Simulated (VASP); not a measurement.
# TiO₂: convergence, relaxation of the atoms

TiO₂, P1 (no. 1), 6 atoms in the cell. PBE; PAW potentials Ti_sv, O (PBE set). VASP 6.6.1.

Wanted: energy within 2 meV/atom; shortest distances from each atom, periodic images included within 0.005 Å.

What the run is for: geometry; Accuracy asked: standard.

POSCAR:
```
TiO2
1.0
    4.5998373239      0.0000000000      0.0000000000
    0.0000000000      4.5998373239      0.0000000000
    0.0000000000      0.0000000000      2.9592135600
Ti O
2 4
Direct
    0.0159290000      0.0045590000      0.4873060000
    0.4897040000      0.5036810000      0.0217200000
    0.3091430000      0.3087100000      0.5087600000
    0.1857430000      0.8035540000      0.0084080000
    0.7776080000      0.2098280000     -0.0005090000
    0.6929450000      0.7035590000      0.5227190000
```

The series start from Plane-wave cutoff (eV): 520; k-point mesh: 3 × 3 × 5; Ionic threshold (EDIFFG): -0.01; Electronic threshold (eV): 1e-6; Precision mode (PREC): Accurate; Relaxation algorithm: IBRION=2; Electronic steps between moves: NELMIN=4 ALGO=Normal. Each series keeps the choices made before it, and each single choice may use up half of a tolerance.

## Plane-wave cutoff (eV)

| Plane-wave cutoff (eV) | Energy less reference (meV/atom) | Shortest distances from each atom, periodic images included, largest deviation (Å) | Time (s) |
|---|---|---|---|
| 360 | -20.0 | 0.0057 | 31 |
| 400 | -7.2 | 0.0022 | 39 |
| 460 | 0.7 | 0.0010 | 42 |
| 520 | 2.4 | 0.0008 | 53 |
| 640 (reference) | 0.0 | 0.0000 | 62 |

Chosen: 640; the next looser run is off by more than half of the tolerance, so convergence isn't shown beyond this value.

## k-point mesh

| k-point mesh | Energy less reference (meV/atom) | Shortest distances from each atom, periodic images included, largest deviation (Å) | Time (s) |
|---|---|---|---|
| 2 × 2 × 3 | 11.1 | 0.0880 | 69 |
| 2 × 2 × 4 | 8.7 | 0.0817 | 99 |
| 3 × 3 × 5 | 0.7 | 0.0037 | 62 |
| 4 × 4 × 6 | 0.1 | 0.0007 | 88 |
| 5 × 5 × 8 (reference) | 0.0 | 0.0000 | 140 |

Chosen: 4 × 4 × 6, the loosest value from which every tighter one stays within half of the tolerance.

## Ionic threshold (EDIFFG)

| Ionic threshold (EDIFFG) | Energy less reference (meV/atom) | Shortest distances from each atom, periodic images included, largest deviation (Å) | Time (s) |
|---|---|---|---|
| -0.1 | 0.5 | 0.0427 | 44 |
| -0.05 | 0.3 | 0.0367 | 53 |
| -0.02 | 0.0 | 0.0043 | 84 |
| -0.01 | 0.0 | 0.0035 | 88 |
| -0.005 | 0.0 | 0.0029 | 88 |
| -0.002 (reference) | 0.0 | 0.0000 | 136 |

Chosen: -0.002; the next looser run is off by more than half of the tolerance, so convergence isn't shown beyond this value.

## Electronic threshold (eV)

| Electronic threshold (eV) | Energy less reference (meV/atom) | Shortest distances from each atom, periodic images included, largest deviation (Å) | Time (s) |
|---|---|---|---|
| 0.0001 | 0.0 | 0.0011 | 115 |
| 1e-5 | 0.0 | 0.0005 | 141 |
| 1e-6 | 0.0 | 0.0003 | 136 |
| 1e-7 (reference) | 0.0 | 0.0000 | 223 |

Chosen: 0.0001.

## Precision mode (PREC)

| Precision mode (PREC) | Energy less reference (meV/atom) | Shortest distances from each atom, periodic images included, largest deviation (Å) | Time (s) |
|---|---|---|---|
| Normal | 0.0 | 0.0017 | 96 |
| Accurate (reference) | 0.0 | 0.0000 | 115 |

Chosen: Normal.

## Relaxation algorithm

| Relaxation algorithm | Energy less reference (meV/atom) | Shortest distances from each atom, periodic images included, largest deviation (Å) | Time (s) |
|---|---|---|---|
| IBRION=2 | 0.0 | 0.0000 | 96 |
| IBRION=2 POTIM=0.2 | 0.0 | 0.0024 | 93 |
| IBRION=2 POTIM=0.8 | 0.0 | 0.0013 | 129 |
| IBRION=1 | 0.0 | 0.0017 | 81 |
| IBRION=1 POTIM=0.2 | 0.0 | 0.0027 | 76 |
| IBRION=1 POTIM=0.3 NFREE=10 | 0.0 | 0.0016 | 71 |
| IBRION=3 POTIM=0.2 SMASS=0.4 | 0.0 | 0.0035 | 120 |
| IBRION=3 POTIM=0.3 | 0.0 | 0.0026 | 172 |

Chosen: IBRION=1 POTIM=0.3 NFREE=10; it saves 25.0 s of 96, less than 30 %.

## Electronic steps between moves

| Electronic steps between moves | Energy less reference (meV/atom) | Shortest distances from each atom, periodic images included, largest deviation (Å) | Time (s) |
|---|---|---|---|
| NELMIN=4 ALGO=Normal | 0.0 | 0.0000 | 71 |
| ALGO=Normal | 0.0 | 0.0037 | 98 |
| NELMIN=4 MAXMIX=40 ALGO=Normal | 0.0 | 0.0039 | 56 |
| NELMIN=4 ALGO=Fast | no result | no result | 304 |
| NELMIN=4 MAXMIX=40 ALGO=Fast | no result | no result | 300 |

Chosen: NELMIN=4 ALGO=Normal; no other choice that stays within half of the tolerance saves 30 % of the time.

## All choices together

| Input | Energy less reference (meV/atom) | Shortest distances from each atom, periodic images included, largest deviation (Å) | Time (s) |
|---|---|---|---|
| the program's defaults (naive) | -7.5 | 0.0428 | 7.1 |
| chosen settings | 0.1 | 0.0019 | 71 |
| reference settings throughout | 0.0 | 0.0000 | 243 |

The chosen settings stay within the tolerance of the reference run, but the reference itself isn't shown to be converged in: Plane-wave cutoff (eV), Ionic threshold (EDIFFG).

## The input

INCAR:
```
  GGA = PE
  ISMEAR = 0
  SIGMA = 0.03
  LWAVE = F
  LCHARG = F
  ISIF = 2
  NSW = 120
  PREC = Normal
  LASPH = T
  LREAL = F
  ALGO = Normal
  EDIFF = 1E-4
  NELM = 120
  GGA_COMPAT = F
  IBRION = 1
  EDIFFG = -0.002
  NELMIN = 4
  ENCUT = 640
  EFERMI = MIDGAP
  KPAR = 8
  POTIM = 0.3
  NFREE = 10
```

KPOINTS:
```
Automatic mesh
0
Gamma
  4 4 6
  0 0 0
```

Commands:
```
cat potpaw_PBE.64/Ti_sv/POTCAR potpaw_PBE.64/O/POTCAR > POTCAR
mpirun -np 8 vasp_std > vasp.out
```

The chosen input took VASP 6.6.1 71 s on 8 cores (Intel Xeon Platinum 8559C (Emerald Rapids)), a shared host.

## An input that fails: IBRION = 1 with the long step POTIM = 2.0

It ends without the result that was asked for.

Changes against the starting input:
```
- NSW = 120
- NELM = 120
- IBRION = 2
+ NSW = 30
+ NELM = 88
+ IBRION = 1
+ POTIM = 2.0
```
